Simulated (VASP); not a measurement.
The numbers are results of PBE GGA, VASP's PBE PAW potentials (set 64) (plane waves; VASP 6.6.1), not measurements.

VASP ran on this input.

File KPOINTS:
```
Automatic mesh
0
Gamma
11 11 11
0 0 0
```

### INCAR
```
SYSTEM = ZnNi
PREC = Accurate; ENCUT = 400; LREAL = .FALSE.
LASPH = .TRUE.; NBANDS = 12
EDIFF = 1E-6; NELM = 100; ALGO = Normal
LMAXMIX = 4
ISMEAR = 1; SIGMA = 0.1
GGA = PE
ISIF = 2
LWAVE = .FALSE.; LCHARG = .FALSE.
```

### POSCAR
```
ZnNi
1
    2.8891300000     0.0000000000     0.0000000000
    0.0000000000     2.8891300000     0.0000000000
    0.0000000000     0.0000000000     2.8891300000
Zn Ni
1 1
Direct
  0.5000000000   0.5000000000   0.5000000000
  0.0000000000   0.0000000000   0.0000000000
```

POTCAR, in this order: Zn Ni (PBE.64 set). Program: vasp_std.

What VASP printed:

### OSZICAR
```
       N       E                     dE             d eps       ncg     rms          rms(c)
DAV:   1     0.948757189686E+02    0.94876E+02   -0.94721E+03  1352   0.236E+03
DAV:   2    -0.418599381248E+01   -0.99062E+02   -0.97686E+02  1344   0.354E+02
DAV:   3    -0.782575716450E+01   -0.36398E+01   -0.35899E+01  1408   0.831E+01
DAV:   4    -0.790526630879E+01   -0.79509E-01   -0.79446E-01  1512   0.973E+00
DAV:   5    -0.790786583832E+01   -0.25995E-02   -0.25992E-02  1476   0.143E+00    0.981E+00
DAV:   6    -0.843546139660E+01   -0.52760E+00   -0.19366E+01  1512   0.829E+01    0.106E+01
DAV:   7    -0.704572749204E+01    0.13897E+01   -0.82545E+00  1608   0.863E+01    0.375E+00
DAV:   8    -0.707048051387E+01   -0.24753E-01   -0.51930E-01  1344   0.119E+01    0.149E+00
DAV:   9    -0.705632306951E+01    0.14157E-01   -0.43136E-02  1496   0.341E+00    0.219E-01
DAV:  10    -0.705596996502E+01    0.35310E-03   -0.93531E-04  1432   0.469E-01    0.879E-02
DAV:  11    -0.705597855857E+01   -0.85936E-05   -0.48016E-05  1832   0.113E-01    0.327E-02
DAV:  12    -0.705597514746E+01    0.34111E-05   -0.16007E-05  1580   0.728E-02    0.351E-03
DAV:  13    -0.705597494560E+01    0.20185E-06   -0.41405E-07   680   0.120E-02
   1 F= -.70559749E+01 E0= -.70557888E+01  d E =-.558451E-03
```

### OUTCAR
```
------------------------ aborting loop because EDIFF is reached ----------------------------------------
  FORCE on cell =-STRESS in cart. coord.  units (eV):
  Direction    XX          YY          ZZ          XY          YZ          ZX
  --------------------------------------------------------------------------------------
  Total        0.0152823      0.0152823      0.0152823      0.0000000      0.0000000      0.0000000
  in kB        1.0153112      1.0153112      1.0153112      0.0000000      0.0000000      0.0000000
  external PRESSURE =       1.0153112 kB  Pullay stress =       0.0000000 kB
  volume of cell :       24.12
      direct lattice vectors                 reciprocal lattice vectors
     2.889130000  0.000000000  0.000000000     0.346124958  0.000000000  0.000000000
     0.000000000  2.889130000  0.000000000     0.000000000  0.346124958  0.000000000
     0.000000000  0.000000000  2.889130000     0.000000000  0.000000000  0.346124958
 POSITION                                       TOTAL-FORCE (eV/Angst)
 -----------------------------------------------------------------------------------
      1.44457      1.44457      1.44457         0.000000      0.000000      0.000000
      0.00000      0.00000      0.00000         0.000000      0.000000      0.000000
 -----------------------------------------------------------------------------------
    total drift:                               -0.000000      0.000000      0.000000
  FREE ENERGIE OF THE ION-ELECTRON SYSTEM (eV)
  ---------------------------------------------------
  free  energy   TOTEN  =        -7.0559749456 eV

  energy  without entropy=       -7.0554164943  energy(sigma->0) =       -7.05578880
```
(Selected blocks of OUTCAR.)

The structure comes from a computed database's ZnNi entry (Pm-3m); how it stands against other phases isn't given here. The cell was not relaxed at this level. The run is one of a series of settings (NBANDS = 12 against the base run), some of them coarse on purpose. The run is not spin-polarised, so no magnetic state was tried. VASP warned that the highest band is occupied, so more bands are needed.
